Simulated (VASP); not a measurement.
```
SnTe
1.0
    0.00000     3.20897     3.14558
    3.19817     0.00000     3.14558
    3.19817     3.20897     0.00000
Sn Te
1 1
Direct
  0.00000   0.00000   0.00000
  0.48623   0.51377   0.51377
```

The base run (VASP): PBE GGA, plane waves, VASP's PBE PAW potentials (set 64). Run with 400 eV cut-off, 7×7×7 Γ-centred mesh, Gaussian smearing of 0.050 eV, potentials Sn_d Te.

One setting is varied; ΔE counts from the most expensive setting. The base run took about 20 core-seconds. The timings are rough (shared machines, no repeats); factors under 2 mean little.

The pressure holds a Pulay error that falls with the cut-off, as the column shows.

```
setting      cost over the base run  electronic steps  ΔE (meV/atom)  pressure (GPa)
-----------  ----------------------  ----------------  -------------  --------------
ENCUT = 150                     [?]                12            [?]             [?]
ENCUT = 175               about 1/3                12          322.0          -28.95
ENCUT = 275               about 1/2                12            0.6            0.81
ENCUT = 300    within a factor of 2                12            0.6            0.66
ENCUT = 375    within a factor of 2                12            0.4            0.76
ENCUT = 425    within a factor of 2                12            0.0            0.86
base run                  reference                12            0.1            0.83
ENCUT = 625           about 2 times                12            0.0            0.87
```

Problem. What belongs in the gaps?

Solution. 
- ENCUT = 150, cost over the base run: about 1/4
- ENCUT = 150, ΔE (meV/atom): 1866.9
- ENCUT = 150, pressure (GPa): -99.94

Left out are runs that failed, have no time on record or changed the cell.

The compound is SnTe in the rock salt structure, which distorts at low temperature. The cell was not relaxed at this level, it is distorted from the ideal structure.
